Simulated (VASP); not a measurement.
Input:

```
CELL_PARAMETERS angstrom
      2.31330     1.33558     7.34786
     -2.31330     1.33558     7.34786
      0.00000    -2.67117     7.34786
ATOMIC_POSITIONS crystal
  Pb 0.00000 0.00000 0.00000
  I  0.75135 0.75135 0.75135
  I  0.24865 0.24865 0.24865
```

Method: PBEsol GGA, VASP's PBE PAW potentials (set 64) (plane waves; VASP 6.6.1). Settings: 300 eV cut-off, 6×6×6 Γ-centred mesh, Fermi-Dirac smearing of 0.050 eV, potentials Pb_d I.

At this cut-off the stress carries a Pulay error, which pulls relaxed volumes low.

Which forces act on the atoms, in eV/Å?

```json
[
 {"atom": "Pb1", "Fx": "0.000", "Fy": "0.000", "Fz": "0.000"},
 {"atom": "I2", "Fx": "0.000", "Fy": "0.000", "Fz": "-0.158"},
 {"atom": "I3", "Fx": "0.000", "Fy": "0.000", "Fz": "0.158"}
]
```

Give the stress tensor in GPa (positive for a compressed cell).

```
-1.17   0.00   0.00
 0.00  -1.17   0.00
 0.00   0.00  -1.06
```
The pressure is its mean diagonal, -1.13 GPa.

The structure comes from a computed database's PbI2 entry (R-3m); how it stands against other phases isn't given here. The cell was not relaxed at this level.
